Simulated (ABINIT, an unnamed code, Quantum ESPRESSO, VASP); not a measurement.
# One structure in several programs: P (P1, 4 atoms in the cell)

Self-consistent single point.

```yaml
crystal:
  lattice:
    - [1.65500, -5.24000, 0.00000]
    - [1.65500, 5.24000, 0.00000]
    - [0.00000, 0.00000, 4.38000]
  atoms:
    - { symbol: P, position: [0.09899, 0.89867, 0.91784] }
    - { symbol: P, position: [0.39616, 0.60133, 0.41118] }
    - { symbol: P, position: [0.59473, 0.38986, 0.58512] }
    - { symbol: P, position: [0.91013, 0.11014, 0.08587] }
```

All programs got the same cell, k-point mesh and kind of occupations (in the unnamed code's words: kpoints.mp_grid.grid = 5 5 4; scf.occupations.method = fermi_dirac; scf.occupations.width = 0.0015 Ry); potentials, basis and cutoffs are each program's usual ones.

| code | model | pressure (GPa) | largest force (eV/Å) | gap on the mesh (eV) | cutoff |
|---|---|---|---|---|---|
| ABINIT | PBE, PAW (JTH v2.0 PBE PAW) | 3.59 | 0.956 | 0.175 | 571 eV |
| Quantum ESPRESSO | PBE, SSSP 1.1.2 efficiency (PBE) pseudopotentials | 3.79 | 0.976 | 0.173 | 40 Ry |
| unnamed code | PBE, default PAW files | 3.66 | 0.958 | 0.172 | default |
| VASP | PBE, VASP's PBE PAW potentials (set 64) | 3.15 | 0.927 | 0.181 | 300 eV |

Size of the force on each atom (eV/Å): Sizes of forces hide their directions.

| code | P1 | P2 | P3 | P4 |
|---|---|---|---|---|
| ABINIT | 0.466 | 0.916 | 0.514 | 0.956 |
| Quantum ESPRESSO | 0.487 | 0.932 | 0.523 | 0.976 |
| unnamed code | 0.470 | 0.915 | 0.513 | 0.958 |
| VASP | 0.435 | 0.895 | 0.505 | 0.927 |

Gaps are read on the mesh.

The spread over the programs that give each value: pressure within 0.64 GPa; largest force within 0.049 eV/Å; gap on the mesh within 0.009 eV.

The starting cell has typed, rounded lattice constants, without a prior relaxation at this level. Its atoms were displaced at random from the sites of space group no. 64. On the unnamed code's run: In the base run, with a pressure of about 4 GPa the cell is away from its equilibrium volume at this level.

### Question
Why do the programs differ, and what cannot be compared?

### Answer
Differences of this kind can come from the potentials, where these differ, and from what each basis and cutoff leave unconverged. The zero of total energies and Fermi levels follows the potentials and each program's conventions, so they are not compared here. The unnamed code's pressure is given at a fixed set of plane waves, as the other plane-wave codes print theirs. The unnamed code's smearing width was typed in Ry to four decimals, so it matches the others to a few per cent.

VASP's run is marked for a possible Pulay error in its stress at this cutoff; no cutoff test was made.

Left out of this page: GPAW, CP2K, Elk, FLEUR and SIESTA (not drawn, or without a comparable value).

The unnamed code is a quantum-chemistry and plane-wave program.

Keys are those of the unnamed code.
